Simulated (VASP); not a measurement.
A convergence study with VASP on ZrO₂ (space group no. 225 when undisturbed): a few settings are varied, all else stays as given below, so the limit is that of these other settings. One atom is moved off its site, so that forces are finite.

```xyz
3
Lattice="0.0000 2.5577 2.5577 2.5577 0.0000 2.5577 2.5577 2.5577 0.0000" Properties=species:S:1:pos:R:3 pbc="T T T"
Zr     0.0000     0.0000     0.0500
O      1.2789     1.2789     1.2789
O      3.8366     3.8366     3.8366
```

Calculation: PBE GGA, VASP's PBE PAW potentials (set 64) (plane waves; VASP). The last row used: 400 eV cut-off, 8×8×8 Γ-centred mesh, Fermi-Dirac smearing of 0.010 eV, potentials Zr_sv O.

```json
[
 {"setting": "NBANDS = 12", "pressure (GPa)": "-5.32", "irreducible k-points": "59"},
 {"setting": "NBANDS = 13", "pressure (GPa)": "-5.33", "irreducible k-points": "59"},
 {"setting": "NBANDS = 14", "pressure (GPa)": "-5.31", "irreducible k-points": "59"},
 {"setting": "NBANDS = 15", "pressure (GPa)": "-5.32", "irreducible k-points": "59"},
 {"setting": "NBANDS = 16", "pressure (GPa)": "-5.35", "irreducible k-points": "59"},
 {"setting": "NBANDS = 18", "pressure (GPa)": "-5.34", "irreducible k-points": "59"},
 {"setting": "NBANDS = 22", "pressure (GPa)": "-5.32", "irreducible k-points": "59"},
 {"setting": "NBANDS = 28", "pressure (GPa)": "-5.32", "irreducible k-points": "59"},
 {"setting": "NBANDS = 44", "pressure (GPa)": "-5.32", "irreducible k-points": "59"}
]
```

The pressure shows no trend with the number of bands: the differences of a few hundredths of a GPa are numerical scatter. In this insulator 12 bands already hold all valence electrons, and further empty bands don't change the converged ground state.

VASP warned of too few bands at NBANDS = 12.

Left out are rungs that failed or repeat a setting and relaxations that didn't move; long series are thinned to 24 rows.

The structure is a typed ZrO2 crystal (space group no. 225). The cell was not relaxed at this level, it is distorted from the ideal structure.
